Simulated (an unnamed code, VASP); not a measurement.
# AlN in two plane-wave programs

Aim: how closely do two programs agree when they are given the same cell, functional and k mesh? The cell is taken from a series of runs on this material, whose earlier steps may have relaxed, scaled, displaced or heated it; both programs get it as it stands.

Calculated with the unnamed code; plane waves, with VASP 6.6.1 beside it; HSE06.

### 1. The structure

The cell holds 2 atoms: 1 Al and 1 N. Cell: a = 3.001 Å, b = 3.001 Å, c = 23.200 Å, α = 90.0°, β = 90.0°, γ = 120.0°. Vacuum lies along c.

Coordinates:

```cif
data_structure
_symmetry_space_group_name_H-M 'P 1'
_symmetry_Int_Tables_number 1
_cell_length_a 3.0014
_cell_length_b 3.0014
_cell_length_c 23.2000
_cell_angle_alpha 90.000
_cell_angle_beta 90.000
_cell_angle_gamma 120.000
_cell_volume 181.00
loop_
_atom_site_label
_atom_site_type_symbol
_atom_site_fract_x
_atom_site_fract_y
_atom_site_fract_z
_atom_site_occupancy
Al1 Al 0.33333 0.66667 0.50000 1
N2 N 0.66667 0.33333 0.50000 1
```

### 2. VASP: single point, HSE06

With cell and atoms fixed, the geometry can't cause a difference; cores, projectors, grids and the points listed under the comparison can.

Lines of VASP's logs that name or quote its potential files are left out.

The run reads the wave functions of an earlier VASP run, which isn't shown here.

INCAR reads:

```
SYSTEM = AlN
PREC = Accurate
ENCUT = 520
EDIFF = 1E-06
NELM = 100
ISMEAR = 0
SIGMA = 0.01
LREAL = .FALSE.
ALGO = Normal
LHFCALC = .TRUE.
AEXX = 0.25
GGA = PE
HFSCREEN = 0.208
LASPH = .TRUE.
NBANDS = 10
PRECFOCK = Fast
LORBIT = 11
LWAVE = .FALSE.
LCHARG = .FALSE.
KPAR = 4
ISIF = 2
LDIPOL = .TRUE.
IDIPOL = 3
DIPOL = 0.5 0.5 0.5
LVHAR = .TRUE.
```

POSCAR reads:

```
AlN
1.0
    3.0014029309      0.0000000000      0.0000000000
   -1.5007014654      2.5992911851      0.0000000000
    0.0000000000      0.0000000000     23.2000000000
Al N
1 1
Direct
    0.3333333333      0.6666666667      0.5000000000
    0.6666666667      0.3333333333      0.5000000000
```

KPOINTS reads:

```
Automatic mesh
0
Gamma
6 6 1
0 0 0
```

Potentials, in the order of the species: Al and N (PBE family, release 64).

Command:

```
> mpirun -np 4 vasp_std
```

Numbers of over 12 decimals in the logs are rounded to 6 here.

The log of the run:

```text
[banner, memory and clock lines left out]
running    4 mpi-ranks, on    1 nodes
 distrk:  each k-point on    1 cores,    4 groups
 distr:  one band on    1 cores,    1 groups

 POSCAR found type information on POSCAR AlN
 POSCAR found :  2 types and       2 ions
 LDA part: xc-table for (Slater+PW92), standard interpolation
 found WAVECAR, reading the header
 POSCAR, INCAR and KPOINTS ok, starting setup
 FFT: planning ... GRIDC
 FFT: planning ... GRID_SOFT
 FFT: planning ... GRID
 reading WAVECAR
 the WAVECAR file was read successfully
 initial charge from wavefunction
 entering main loop
       N       E                     dE             d eps       ncg     rms          rms(c)
DAV:   1    -0.161993494641E+02   -0.16199E+02   -0.57737E-01   202   0.478E+00    0.998E+00
DAV:   2    -0.162018629620E+02   -0.25135E-02   -0.59702E-03   204   0.664E-01    0.655E+00
DAV:   3    -0.162009985553E+02    0.86441E-03   -0.48633E-04   216   0.124E-01    0.392E+00
DAV:   4    -0.162006962496E+02    0.30231E-03   -0.13975E-04   188   0.635E-02    0.228E+00
DAV:   5    -0.162005786876E+02    0.11756E-03   -0.32728E-05   206   0.424E-02    0.132E+00
DAV:   6    -0.162005306643E+02    0.48023E-04   -0.13077E-05   220   0.279E-02    0.760E-01
DAV:   7    -0.162005107007E+02    0.19964E-04   -0.56420E-06   178   0.171E-02    0.440E-01
DAV:   8    -0.162005030890E+02    0.76117E-05   -0.27944E-06   184   0.105E-02    0.253E-01
DAV:   9    -0.162005011453E+02    0.19437E-05   -0.14079E-06   170   0.692E-03    0.145E-01
DAV:  10    -0.162005020567E+02   -0.91136E-06   -0.71143E-07   178   0.473E-03
   1 F= -.16200502E+02 E0= -.16200502E+02  d E =-.380111E-64
```

From OUTCAR (step 2):

```text
ion  position               nearest neighbor table
   1  0.333  0.667  0.500-   2 1.73   2 1.73   2 1.73
   2  0.667  0.333  0.500-   1 1.73   1 1.73   1 1.73

  LATTYP: Found a hexagonal cell.
 ALAT       =     3.0014029309
 C/A-ratio  =     7.7297185797

 Subroutine GETGRP returns: Found 12 space group operations
 (whereof 12 operations were pure point group operations)

The static configuration has the point symmetry D_3h.

 Found      7 irreducible k-points:

   k-points           NKPTS =      7   k-points in BZ     NKDIM =     36   number of bands    NBANDS=     10

   dimension x,y,z NGX =    24 NGY =   24 NGZ =  180
   dimension x,y,z NGXF=    48 NGYF=   48 NGZF=  360

   ENCUT  =  520.0 eV  38.22 Ry    6.18 a.u.   5.58  5.58 43.14*2*pi/ulx,y,z

   NELECT =       8.0000    total number of electrons

 k-points in reciprocal lattice and weights: Automatic mesh
   0.00000000  0.00000000  0.00000000       0.028
   0.16666667  0.00000000  0.00000000       0.167
   0.33333333  0.00000000  0.00000000       0.167
   0.50000000  0.00000000  0.00000000       0.083
   0.16666667  0.16666667  0.00000000       0.167
   0.33333333  0.16666667  0.00000000       0.333
   0.33333333  0.33333333  0.00000000       0.056

  exchange ACFDT corr.  =         0.00000000  see jH, gK, PRB 81, 115126

 dipolmoment           0.000000      0.000000      0.000000 electrons x Angstroem

 average (electrostatic) potential at core
       1 -77.2686       2 -64.5081

 E-fermi :  -4.7570

 k-point     1 :       0.0000    0.0000    0.0000
  band No.  band energies     occupation
      1     -20.3516      2.00000
      2      -7.5586      2.00000
      3      -5.5635      2.00000
      4      -5.5635      2.00000
      5      -0.5749      0.00000
      6       0.8164      0.00000
      7       1.0576      0.00000
      8       1.7431      0.00000
      9       1.7992      0.00000
    ...

 k-point     2 :       0.1667    0.0000    0.0000
  band No.  band energies     occupation
      1     -19.9937      2.00000
      2      -7.1146      2.00000
      3      -6.9393      2.00000
      4      -5.7902      2.00000
      5       0.2220      0.00000
      6       1.3696      0.00000
      7       1.6871      0.00000
      8       2.2972      0.00000
      9       2.4614      0.00000
    ...

 k-point     3 :       0.3333    0.0000    0.0000
  band No.  band energies     occupation
      1     -19.1390      2.00000
      2      -9.2234      2.00000
      3      -6.2013      2.00000
      4      -5.9964      2.00000
      5       2.0116      0.00000
      6       2.4476      0.00000
      7       3.5303      0.00000
      8       3.7606      0.00000
      9       4.2376      0.00000
    ...

  Total        4.2214541      4.2214541      0.0122306      0.0000000      0.0000000      0.0000000
  in kB       37.3684802     37.3684802      0.1082661      0.0000000      0.0000000      0.0000000
  external PRESSURE =      24.9484088 kB  Pullay stress =       0.0000000 kB

  energy-cutoff  :      520.00
  volume of cell :      181.00
      direct lattice vectors                 reciprocal lattice vectors
     3.001402931  0.000000000  0.000000000     0.333177525  0.192360134  0.000000000
    -1.500701465  2.599291185  0.000000000     0.000000000  0.384720267  0.000000000
     0.000000000  0.000000000 23.200000000     0.000000000  0.000000000  0.043103448

 POSITION                                       TOTAL-FORCE (eV/Angst)
 -----------------------------------------------------------------------------------
     -0.00000      1.73286     11.60000         0.000000      0.000000      0.000000
      1.50070      0.86643     11.60000        -0.000000     -0.000000      0.000000
 -----------------------------------------------------------------------------------
    total drift:                               -0.000001      0.000000      0.000001

  FREE ENERGIE OF THE ION-ELECTRON SYSTEM (eV)
  ---------------------------------------------------
  free  energy   TOTEN  =       -16.2005020567 eV

  energy  without entropy=      -16.2005020567  energy(sigma->0) =      -16.20050206

 vacuum level on the upper side and lower side of the slab         1.277         1.277

 total charge
# of ion       s       p       d       tot
------------------------------------------
    1        0.478   0.533   0.000   1.011
    2        1.240   2.706   0.000   3.946
--------------------------------------------------
tot          1.718   3.239   0.000   4.957

[... 3 further parts left out ...]
```

The k-mesh is coarse for exact exchange; levels may shift by about 0.1 eV on a finer one.

### 3. The unnamed code: single point, HSE06

The unnamed code runs on its PAW soft_1 files.

The same cell, functional and mesh now go to the unnamed code, which takes its cutoff from its data sets.

input.yaml reads:

```yaml
crystal:
  lattice:
    - [3.0014029309, 0.0, 0.0]
    - [-1.5007014654, 2.5992911851, 0.0]
    - [0.0, 0.0, 23.2]
  atoms:
    - { symbol: Al, position: [0.3333333333, 0.6666666667, 0.5] }
    - { symbol: "N", position: [0.6666666667, 0.3333333333, 0.5] }
  periodic: [true, true, false]
kpoints:
  mp_grid: { grid: [6, 6, 1] }
  band_path:
    path: [[0.0, 0.0, 0.0], [0.5, 0.0, 0.0], [0.3333333333, 0.3333333333, 0.0]]
    npoints: 1
hamiltonian:
  xc: hse06
  pseudopotentials: { kind: paw, paw: { folder: soft_1 } }
scf:
  occupations: { method: fixed }
  n_extra_bands: 4
output:
  eigenvalues: true
```

Command:

```
> dft run input.yaml --threads 4 --pin off --max-ram 17510MiB --backend cpu --events-out ev --progress --plain --runs-dir out
```

The log of the run:

```text
scf.n_extra_bands = 4 over 4 filled bands (N_el = 8.0): the run solves 8 bands
Engine: dft, aarch64-unknown-linux-gnu
Pseudopotentials: kind: paw
Pseudopotential: Al, paw, valence charge 3, recommended cutoff 420 eV (normal), soft_1/Al.paw
Pseudopotential: N, paw, valence charge 5, recommended cutoff 420 eV (normal), soft_1/N.paw
Functional definition: HSE06
  parameter a = 0.25
  parameter omega = 0.11/bohr
  exchange = pbe_x - a*pbe_x_sr(omega) + a*exact_x_sr(omega)
  correlation = pbe_c
davidson cushion auto → on  (no smearing: the cushion is to keep the highest requested band from converging to the state above it; pin scf.eigensolver.cushion to override)
Crystal: 2 atoms, lattice volume = 180.995 Å³
Basis set: ecut = 420 eV, 3425 PW (Γ)
Bands: 8, of which v1, the nominal top of the filled ones, is band 4 counted from 1 (3 counted from 0)
Symmetry: 12 space group operations
Space group: P-6m2 (ITA 187), of the structure as read, at distance tolerance 5.7e-5 Å
k-points: 7 of 36 (time reversal used)
Non-local potential: Al, projectors of the file, l = 0: 2, l = 1: 2, l = 2: 1
Non-local potential: N, projectors of the file, l = 0: 2, l = 1: 2, l = 2: 1
PAW form: soft (Blöchl's): semilocal exchange-correlation on the pseudo side does not see the compensation charge
PAW frozen core: Al, regenerated for the run's functional, and the local potential with it (the file was generated under x = pbe(κ = 0.804, μ = 0.219515), c = pbe(β = 0.066725))
PAW frozen core: N, regenerated for the run's functional, and the local potential with it (the file was generated under x = pbe(κ = 0.804, μ = 0.219515), c = pbe(β = 0.066725))
PAW one-centre angular grid: Al, 110 points (default); XC on 64 Gauss nodes
PAW one-centre angular grid: N, 110 points (default); XC on 64 Gauss nodes
Initial density: superposition of atomic densities (neutral atoms: chi_scale 0, normalization atom)
Initial wavefunctions: pseudopotential atomic-orbital guess
Functional: x = pbe(κ = 0.804, μ = 0.219515), c = pbe(β = 0.066725), warm-up for x = pbe(κ = 0.804, μ = 0.219515) + 0.25 (exact − pbe) at short range (hse, ω = 0.207870 Å⁻¹), c = pbe(β = 0.066725); HSE06 as pw.x's `hse` composes it (authors' and Libxc's form: `xc: wpbeh`)
SCF iter   1: F=—  HF=-927.476819 eV  |F-HF|=—  |Δ(HF+E_count)|=         —  Δρ=7.60e-2  dr2=1.39e1  ethr=1.00e-1  ⟨swp⟩=6.1  Hψ=239  notcnv=0
preconditioner: auto → none  [insulator: Δε(μ)=6.979 eV  Ē_g=16.334 eV  n_scr=10 (ndim 8)  ℏωp=7.8 eV  f_vac=0.744]
SCF iter   2: F=—  HF=-923.844942 eV  |F-HF|=—  |Δ(HF+E_count)|=    3.63e0  Δρ=4.65e-2  dr2=2.78e0  ethr=1.00e-1  ⟨swp⟩=4.6  Hψ=203  notcnv=0  defer=10
iter 3 solved again at ethr=1.96e-3 eV; its pass at ethr=3.47e-2 eV (dr2=1.56e-1 eV) is discarded
SCF iter   3: F=—  HF=-923.073010 eV  |F-HF|=—  |Δ(HF+E_count)|=   7.72e-1  Δρ=1.14e-2  dr2=1.58e-1  ethr=1.96e-3  ⟨swp⟩=3.9  Hψ=344  notcnv=0  defer=9
SCF iter   4: F=—  HF=-923.038770 eV  |F-HF|=—  |Δ(HF+E_count)|=   3.42e-2  Δρ=3.16e-3  dr2=2.69e-2  ethr=1.96e-3  ⟨swp⟩=4.9  Hψ=194  notcnv=0  defer=2
SCF iter   5: F=—  HF=-923.030741 eV  |F-HF|=—  |Δ(HF+E_count)|=   8.03e-3  Δρ=1.25e-3  dr2=4.66e-3  ethr=3.36e-4  ⟨swp⟩=3.1  Hψ=168  notcnv=0
SCF iter   6: F=-923.028941 eV  HF=-923.028989 eV  |F-HF|=4.76e-5  |Δ(HF+E_count)|=   1.75e-3  Δρ=1.90e-4  dr2=5.84e-5  ethr=5.83e-5  ⟨swp⟩=4.1  Hψ=180  notcnv=0
SCF 1 stopped early in 6 iterations: F = -923.028941 eV  dr2 = 5.84e-5
  greatest PAW one-centre occupation: 0.801 electrons in one spin orbital (limit 2), on the N atom at site 1 (counted from 0), in its partial waves of l = 0
Initial density: handed on by an earlier stage of this run
Initial wavefunctions: those handed on with the density
Functional: x = pbe(κ = 0.804, μ = 0.219515) + 0.25 (exact − pbe) at short range (hse, ω = 0.207870 Å⁻¹), c = pbe(β = 0.066725); HSE06 as pw.x's `hse` composes it (authors' and Libxc's form: `xc: wpbeh`)
Exchange kernel: α = 0.2500, screened, ω = 0.2079 Å⁻¹, Wigner–Seitz truncation, v(0) = 1042.6092 eV·Å³, q-mesh 6×6×1, nearest image of the exchange supercell L = 18.01 Å, pair-density grid 15×15×108, without the augmentation charges, whose exchange is taken in its separable form by FFT convolution over the k-point mesh (sized by the pseudopotential files, 18×18×160 at the most)
Frozen-core exchange: fock
SCF iter   1: F=—  HF=-923.466530 eV  |F-HF|=—  |Δ(HF+E_count)|=         —  Δρ=1.97e-3  dr2=7.02e-3  ethr=7.30e-6  ⟨swp⟩=9.9  Hψ=378  notcnv=0
preconditioner: auto → none  [insulator: Δε(μ)=4.368 eV  Ē_g=13.591 eV  n_scr=10 (ndim 8)  ℏωp=7.8 eV  f_vac=0.791]
SCF iter   2: F=—  HF=-923.465099 eV  |F-HF|=—  |Δ(HF+E_count)|=   1.43e-3  Δρ=1.09e-3  dr2=3.19e-3  ethr=7.30e-6  ⟨swp⟩=3.1  Hψ=187  notcnv=0
SCF iter   3: F=—  HF=-923.463924 eV  |F-HF|=—  |Δ(HF+E_count)|=   1.18e-3  Δρ=9.45e-5  dr2=2.66e-4  ethr=7.30e-6  ⟨swp⟩=4.3  Hψ=207  notcnv=0
SCF iter   4: F=—  HF=-923.466539 eV  |F-HF|=—  |Δ(HF+E_count)|=   2.62e-3  Δρ=1.78e-4  dr2=6.25e-5  ethr=7.03e-8  ⟨swp⟩=6.1  Hψ=297  notcnv=0  defer=7
SCF iter   5: F=—  HF=-923.466521 eV  |F-HF|=—  |Δ(HF+E_count)|=   1.80e-5  Δρ=9.95e-6  dr2=3.09e-6  ethr=7.03e-8  ⟨swp⟩=4.4  Hψ=222  notcnv=0
SCF iter   6: F=-923.466547 eV  HF=-923.466547 eV  |F-HF|=5.78e-7  |Δ(HF+E_count)|=   2.65e-5  Δρ=1.97e-5  dr2=1.02e-6  ethr=1.44e-9  ⟨swp⟩=5.9  Hψ=288  notcnv=0  defer=9
SCF 2 stopped early in 6 iterations: F = -923.466547 eV  dr2 = 1.02e-6
  greatest PAW one-centre occupation: 0.802 electrons in one spin orbital (limit 2), on the N atom at site 1 (counted from 0), in its partial waves of l = 0
hybrid outer 1: dexx = +2.818e-3 eV, tail = 5.22e-6 eV
Exchange kernel: α = 0.2500, screened, ω = 0.2079 Å⁻¹, Wigner–Seitz truncation, v(0) = 1042.6092 eV·Å³, q-mesh 6×6×1, nearest image of the exchange supercell L = 18.01 Å, pair-density grid 15×15×108, without the augmentation charges, whose exchange is taken in its separable form by FFT convolution over the k-point mesh (sized by the pseudopotential files, 18×18×160 at the most)
Frozen-core exchange: fock
SCF iter   1: F=—  HF=-923.466540 eV  |F-HF|=—  |Δ(HF+E_count)|=         —  Δρ=7.02e-6  dr2=2.98e-8  ethr=3.26e-7  ⟨swp⟩=2.1  Hψ=141  notcnv=0
preconditioner: auto → none  [insulator: Δε(μ)=4.307 eV  Ē_g=13.484 eV  n_scr=10 (ndim 8)  ℏωp=7.8 eV  f_vac=0.793]
SCF iter   2: F=-923.466540 eV  HF=-923.466540 eV  |F-HF|=5.72e-9  |Δ(HF+E_count)|=   4.31e-8  Δρ=2.30e-6  dr2=1.07e-8  ethr=2.97e-10  ⟨swp⟩=5.7  Hψ=262  notcnv=0  defer=3
SCF 3 converged in 2 iterations: F = -923.466540 eV  dr2 = 1.07e-8
hybrid outer 2: dexx = +6.034e-8 eV, tail = 2.48e-8 eV, Δε = 3.09e-3 eV (about 2.71e-4 eV left of the loop's levels)
NSCF: frozen V_eff on 3 k-points
hybrid SCF converged: 2 outer / 8 inner (+6 warm-up), last move |dexx| = 6.03e-8 eV, tail = 2.48e-8 eV
Stability not checked: this state was not tested for a lower state beside it, because the functional holds exact exchange (a hybrid, or Hartree-Fock), whose exchange loop this test does not read (fock_operator; see scf.lower_state_search)
Free energy (F): -923.466540 eV
Frozen-core exchange: fock
Harris-Foulkes:  -923.466540 eV  (|F-HF|=5.72e-9)
Internal energy: -923.466540 eV  (E = F + TS)
E sigma→0 (E₀):  -923.466540 eV
Fermi energy:    -6.096584 eV
--- Per-component energies (eV) ---
  E_band       = -90.751932
  E_kinetic    = 158.239664
  E_local      = -4102.503854  (includes V_loc(G=0)·N_el)
  E_nonlocal   = 45.366632
  E_hartree    = 1975.574407
  E_xc         = -80.055431
  E_vxc        = -85.513133  (∫ρ·V_xc dr)
  E_exx        = -17.975796  (= α·E_x^exact, valence–valence)
  E_paw        = -599.851592  (= ΣΔE_a)
  E_vpaw       = -21.540026  (= ΣTr[D̂ρ^β])
  E_aug_tail   = 0.000952  (compensation charges beyond the density's cutoff)
  E_ewald      = 1697.805473
  E_core_change = -0.066995  (= ΣΔE_core)
  E_smearing   = -0.000000  (= −TS)
  E_closure    = 0.000000  (closes the sum)
  Σ components = -923.466540   (vs F -923.466540, Δ=2.27e-13)
--- Band table (eV; the first three rows and the last of 7) ---
  k-point 0: bands = ["-21.5252", "-8.7654", "-6.7876", "-6.7876", "-1.7896", "-0.2646", "0.3460", "0.8009"]
  k-point 1: bands = ["-21.1715", "-8.3233", "-8.1507", "-7.0083", "-0.9889", "0.2692", "0.9966", "1.3539"]
  k-point 2: bands = ["-20.3286", "-10.4111", "-7.4094", "-7.2107", "0.7983", "1.2532", "2.8013", "2.8021"]
  k-point 6: bands = ["-19.5590", "-10.2338", "-10.1514", "-6.0966", "1.8766", "3.7472", "4.2356", "5.1704"]
  the weakly bound empty levels are not read free of the cell's end (exact_exchange)
```

Run time: 14 s. Hardware: 4 threads of Arm Neoverse V1, shared host; peak memory 0.76 GiB.

Reading the cycles: dr2 is the Hartree energy of the density residual (eV), the measure of convergence; HF is the Harris–Foulkes estimate of the energy, which meets the free energy F at convergence.

### 4. Side by side

Known differences besides the potentials themselves: exact exchange at q = 0 is treated differently, which shows on coarse meshes; VASP keeps PBE cores, the unnamed code makes them for the functional; fixed occupations in the unnamed code, narrow Gaussian smearing in VASP; the unnamed code cuts the interaction across the vacuum, VASP repeats the sheet with a dipole correction (LDIPOL); the cutoff is 420 eV in the unnamed code and 520 eV in VASP; VASP takes a coarser grid for exact exchange (PRECFOCK = Fast). Total energies have different zeros and are not compared.

Both answers:

```
              quantity  unnamed  VASP  difference
gap on the k mesh (eV)   4.307  4.301      +0.006
```

A gap on the mesh is an upper bound, since the band edges may lie between its points. Where the cell holds vacuum, a pressure given here is an average over it and none of the material.

### 5. What came out

| Quantity | Value |
| --- | --- |
| difference in gap on the k mesh (single point, HSE06) | 0.0065 eV |

**Reading.** The difference in gap on the k mesh is 0.0065 eV (single point, HSE06), within the 0.08 eV picked in this series as the mark of a large difference. How closely two codes agree says nothing of how well the functional describes the real material.

[Lines on the potential files, build, host, timing and source positions are cut from VASP's logs without a mark.]

[Logs are printed without paths, hosts, clocks, repeated set-up lines and the standing remarks that a program may print on its own settings, such as how far it seeks lower states.]

[Hosts, paths, dates, database ids (printed as entryN), source tags and the programs' standing remarks are cut or masked in the printed files.]

[VASP runs that did not converge can be left out without a line of their own.]
